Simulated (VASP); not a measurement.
**VASP 6.6.1 run: CaTiO₃**

INCAR

```
IBRION = -1
LCHARG = .FALSE.
LWAVE = .FALSE.
ISMEAR = -4
LDAUL = -1 2 -1
SIGMA = 0.005
NSW = 0
NBANDS = 28
LDAU = .TRUE.
GGA = PE
LDAUU = 0 8.0 0
EDIFF = 1E-7
LMAXMIX = 4
PREC = Accurate
LASPH = .TRUE.
ISIF = 2
ISYM = -1
NELM = 80
ENCUT = 520
LDAUJ = 0 0 0
LDAUTYPE = 2
LREAL = .FALSE.
```

KPOINTS

```
KPOINTS created by Atomic Simulation Environment
0
Gamma
4 4 4
0 0 0
```

POSCAR

```
Ca Ti O
 1.0000000000000000
     3.8520182937000000    0.0000000000000000    0.0000000000000000
     0.0000000000000000    3.8520182937000000    0.0000000000000000
     0.0000000000000000    0.0000000000000000    3.9290586595999999
 Ca  Ti  O
   1   1   3
Cartesian
  0.0000000000000000  0.0000000000000000  0.0000000000000000
  1.9260091468500000  1.9260091468500000  1.9645293298000004
  1.9260091468500000  1.9260091468500000  0.0000000000000000
  1.9260091468500000  0.0000000000000000  1.9645293298000004
  0.0000000000000000  1.9260091468500000  1.9645293298000004
```

The recommended PBE PAW datasets give the neutral cell 40 valence electrons.

Command

```
mpirun -np 1 vasp_std
```

Task: Predict the outcome of this run.

Result: It converged. Results: gap between bands v and c on the k mesh 2.96 eV; least direct gap on the k mesh 3.59 eV; pressure 9.6 GPa. Band v is the last that the valence electrons fill when counted band by band, and c is the next.

OSZICAR

```
N       E                     dE             d eps       ncg     rms          rms(c)
DAV:   1     0.493409260544E+03    0.49341E+03   -0.21034E+04  3584   0.161E+03
DAV:   2     0.622902878069E+01   -0.48718E+03   -0.47035E+03  4232   0.471E+02
DAV:   3    -0.437412875677E+02   -0.49970E+02   -0.49633E+02  5120   0.148E+02
DAV:   4    -0.463125977049E+02   -0.25713E+01   -0.25668E+01  5428   0.295E+01
DAV:   5    -0.463783390454E+02   -0.65741E-01   -0.65716E-01  5132   0.432E+00    0.246E+01
DAV:   6    -0.343307357514E+02    0.12048E+02   -0.52674E+01  4824   0.687E+01    0.738E+00
DAV:   7    -0.347589646641E+02   -0.42823E+00   -0.61988E+00  5188   0.129E+01    0.542E+00
DAV:   8    -0.348028753389E+02   -0.43911E-01   -0.13563E+00  4524   0.638E+00    0.168E+00
DAV:   9    -0.347869738289E+02    0.15902E-01   -0.48921E-01  5288   0.402E+00    0.130E+00
DAV:  10    -0.348059116099E+02   -0.18938E-01   -0.28616E-01  4708   0.533E+00    0.128E+00
DAV:  11    -0.347856681462E+02    0.20243E-01   -0.75532E-02  4496   0.279E+00    0.129E-01
DAV:  12    -0.347862406490E+02   -0.57250E-03   -0.51774E-03  5208   0.519E-01    0.125E-01
DAV:  13    -0.347861446942E+02    0.95955E-04   -0.11128E-03  4512   0.348E-01    0.350E-02
DAV:  14    -0.347861408185E+02    0.38757E-05   -0.95031E-05  4520   0.102E-01    0.193E-02
DAV:  15    -0.347861360243E+02    0.47942E-05   -0.44297E-05  4992   0.525E-02    0.507E-03
DAV:  16    -0.347861359292E+02    0.95155E-07   -0.30532E-06  4772   0.144E-02    0.260E-03
DAV:  17    -0.347861359338E+02   -0.46325E-08   -0.21054E-07  4064   0.298E-03
   1 F= -.34786136E+02 E0= -.34786136E+02  d E =0.000000E+00
```

Standard output (part)

```
POSCAR found type information on POSCAR CaTiO
 POSCAR found :  3 types and       5 ions
 LDA part: xc-table for (Slater+PW92), standard interpolation
 POSCAR, INCAR and KPOINTS ok, starting setup
 WAVECAR not read
 entering main loop
```

On sound settings PBE gives a gap of 1.83 eV on its mesh and a pressure of 1.2 GPa for the intended cell.

The VASP run behind this (5 atoms in its input) took 1.7 min of wall time on one MPI rank of Intel Xeon Platinum 8488C. The host was shared, so the time is rough.
